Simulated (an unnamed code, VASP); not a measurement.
ZrSeS: VASP beside the unnamed code

The input INCAR:

```
SYSTEM = ZrSeS
PREC     = Accurate       ! precision mode
ENCUT    = 520            ! plane-wave cutoff, eV
EDIFF    = 1E-6           ! SCF threshold, eV
ISMEAR   = 0              ! smearing method
SIGMA    = 0.05           ! smearing width, eV
LREAL    = .FALSE.        ! projectors in reciprocal space
LASPH    = .TRUE.         ! aspherical terms in the spheres
NELM     = 60             ! most SCF steps
ALGO     = Normal         ! electronic algorithm
ISIF     = 2              ! what is computed and relaxed
LWAVE    = .FALSE.        ! write WAVECAR
LCHARG   = .FALSE.        ! write CHGCAR
LDIPOL   = .TRUE.       
IDIPOL   = 3            
DIPOL    = 0.5 0.5 0.257
GGA      = PE             ! functional
IVDW     = 12             ! dispersion correction
NBANDS   = 19             ! bands
```

Contents of KPOINTS:

```
regular mesh
0
G
  9 9 1
  0 0 0
```

Contents of POSCAR:

```
ZrSeS
1.0
    3.7015346297      0.0000000000      0.0000000000
   -1.8507673148      3.2056230224      0.0000000000
    0.0000000000      0.0000000000     23.5961113488
Zr S Se
1 1 1
Direct
    0.0000000000      0.0000000000      0.2605226801
    0.3333333333      0.6666666667      0.3198855762
    0.6666666667      0.3333333333      0.1907093899
```

Input for the unnamed code:

```yaml
crystal:
  lattice:
    - [3.7015346297, 0.0, 0.0]
    - [-1.8507673148, 3.2056230224, 0.0]
    - [0.0, 0.0, 23.5961113488]
  atoms:
    - { symbol: Zr, position: [0.0, 0.0, 0.2605226801] }
    - { symbol: S, position: [0.3333333333, 0.6666666667, 0.3198855762] }
    - { symbol: Se, position: [0.6666666667, 0.3333333333, 0.1907093899] }
basis:
  ecutwfc: 420
kpoints:
  mp_grid: { grid: [9, 9, 1] }
hamiltonian:
  xc: pbe
  dispersion: d3bj
scf:
  occupations: { method: gaussian, width: 0.05 }
output:
  forces: true
  eigenvalues: true
  write_density: true
  write_potential: true
  elf: true
  volumetric_format: npy
efield:
  axis: 3
  dipole_correction: true
  ramp_width: 0.04
```

Alike in both runs: task single point; functional PBE; dispersion D3(BJ); k mesh 9 × 9 × 1; occupations gaussian, width 0.05 eV; no spin polarisation.

|  | VASP | unnamed code |
| --- | --- | --- |
| version | VASP 6.6.1 | unnamed code |
| potentials or method | VASP PAW PBE potentials, release 64 (Zr_sv, S, Se) | scalar-relativistic, plane waves, PAW |
| plane-wave cutoff (eV) | 520 | 420 |
| valence electrons in the cell | 24 | 34 |

```tsv
	VASP	unnamed code	unnamed code less VASP
gap on the k mesh at the Fermi level (eV)	0.65	0.65	+0.002
least direct gap on the mesh (eV)	1.24	1.24	-0.001
rms of the force components (eV/Å)	0.007	0.001	-0.0064
```

Atom by atom the forces differ by 0.007 eV/Å (rms over components). With one functional, cell and mesh, what is left measures potentials, basis and numerics. The two sets of potentials don't hold the same shells in valence. The unnamed code warned: «xc_potential_rough_in_thin_density».
